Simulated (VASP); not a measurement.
Here is a VASP 6.6.1 calculation.

The input INCAR:

```
  ALGO = Normal
  EDIFF = 1E-7
  EDIFFG = -0.005
  ENCUT = 600
  GGA = PS
  IBRION = 2
  ISIF = 3
  ISMEAR = -1
  LASPH = True
  LCHARG = False
  LREAL = False
  LWAVE = False
  NELM = 80
  NSW = 60
  PREC = Accurate
  PSTRESS = 1900.0
  SIGMA = 0.1
```

The input KPOINTS:

```
k-points
0
Gamma
  23 23 13
```

POSCAR

```
B
1.0
    1.7964243937      0.0000000000      0.0000000000
   -0.8982121969      1.5557491609      0.0000000000
    0.0000000000      0.0000000000      2.9102075178
B
2
Direct
    0.3333333333      0.6666666667      0.2500000000
    0.6666666667      0.3333333333      0.7500000000
```

Potentials or basis: VASP PAW PBE potentials, release 64 (B).

Command:

```bash
$ cat potpaw_PBE.64/B/POTCAR > POTCAR
$ mpirun -np 1 vasp_std > vasp.out
```

Problem. Predict the relaxed volume.

Solution. 4.13 Å³/atom.

Problem. What does it give for the relaxed cell?

Solution. a = 1.711 Å, b = 1.711 Å, c = 3.256 Å, α = 90.00°, β = 90.00°, γ = 120.00°.

Problem. Estimate the space group after relaxing (to 0.05 Å).

Solution. P6_3/mmc (No. 194).

Problem. Predict the band gap on the k mesh.

Solution. None (metal or under the smearing width).

The path:
```csv
step,energy change (eV),largest force (eV/Å),pressure (GPa),volume (Å³)
1,0.0000,0.0000,193.95,8.13
2,-0.1849,0.0000,183.13,8.24
3,-0.2895,0.0000,178.04,8.31
4,-0.4437,0.0000,173.24,8.43
5,0.3418,0.0000,245.19,7.86
6,-0.3264,0.0000,184.58,8.33
7,-0.1956,0.0000,193.73,8.22
8,-0.2347,0.0000,191.02,8.25
9,-0.2371,0.0000,190.86,8.25
10,-0.2588,0.0000,188.67,8.27
11,-0.2459,0.0000,189.97,8.26
```

Caveat: the cell is relaxed towards a set pressure, so the enthalpy falls and the energy may rise; the PAW data sets were made with another functional, which shifts forces and pressure a little.

Timing: the PBEsol cell relaxation behind this (2 atoms in its input) took 88 s of wall time on one MPI rank of Intel Xeon Platinum 8259CL (Skylake/Cascade Lake). The host was shared, so the time is rough.
